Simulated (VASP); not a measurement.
Method: r2SCAN meta-GGA, VASP's PBE PAW potentials (set 64) (plane waves; VASP).

Input for VASP

### INCAR
```
LWAVE = .FALSE.
ALGO = Normal   # blocked Davidson
ISIF = 3
IBRION = 2   # conjugate gradients
SIGMA = 0.1   # width (eV)
PREC = Accurate
NSW = 40   # most ionic steps
LMIXTAU = .TRUE.
METAGGA = R2SCAN
EDIFF = 1E-6
LREAL = .FALSE.
SYSTEM = Ti
EDIFFG = -0.02   # ionic stop
LMAXMIX = 4
ISMEAR = 1   # Methfessel-Paxton
ENCUT = 500
PSTRESS = 450   # kbar
LASPH = .TRUE.   # aspherical one-centre terms
NELM = 100   # most electronic steps
LCHARG = .FALSE.
```

**POSCAR**
```
Ti
1
    1.3498370839    -2.3379866837    -0.0000000000
    1.3498370839     2.3379866837    -0.0000000000
   -0.0000000000    -0.0000000000     4.2734752569
Ti
2
Direct
  0.3333330000   0.6666670000   0.2500000000
  0.6666670000   0.3333330000   0.7500000000
```

KPOINTS:
```
K-points
0
G
  15 15 9
0 0 0
```

POTCAR, in this order: Ti_sv (PBE.64 set). Program: vasp_std.

Q: Estimate the energy per atom (σ→0) and band gap (on the k-mesh).

A: 
| Item | Value |
|---|---|
| energy per atom (σ→0) | -12.496 eV/atom |
| band gap (on the k-mesh) | none (metal, semimetal or under 0.01 eV) |

OSZICAR:
```
...
DAV:  26    -0.249913234126E+02    0.95221E-05   -0.19124E-05  4352   0.488E-02    0.122E-02
DAV:  27    -0.249913350864E+02   -0.11674E-04   -0.14144E-06  2976   0.139E-02    0.367E-03
DAV:  28    -0.249913293782E+02    0.57082E-05   -0.48696E-07  2192   0.914E-03    0.121E-03
DAV:  29    -0.249913329081E+02   -0.35299E-05   -0.29903E-07  2208   0.657E-03    0.359E-03
DAV:  30    -0.249913340098E+02   -0.11017E-05   -0.11918E-07  2176   0.400E-03    0.302E-03
DAV:  31    -0.249913353262E+02   -0.13164E-05   -0.65532E-08  2184   0.271E-03    0.110E-03
DAV:  32    -0.249913351421E+02    0.18414E-06   -0.32125E-08  2184   0.213E-03
   1 F= -.17415395E+02 E0= -.17416012E+02  d E =-.174154E+02
```

The crystal is elemental Ti in the hcp structure, which is not its stable phase at this pressure (that is the ω phase). It was relaxed first under an external pressure of 45 GPa. With PSTRESS set, F and E0 in the last line of OSZICAR include the pressure–volume term, so they are enthalpies; the energy per atom in the table leaves that term out.
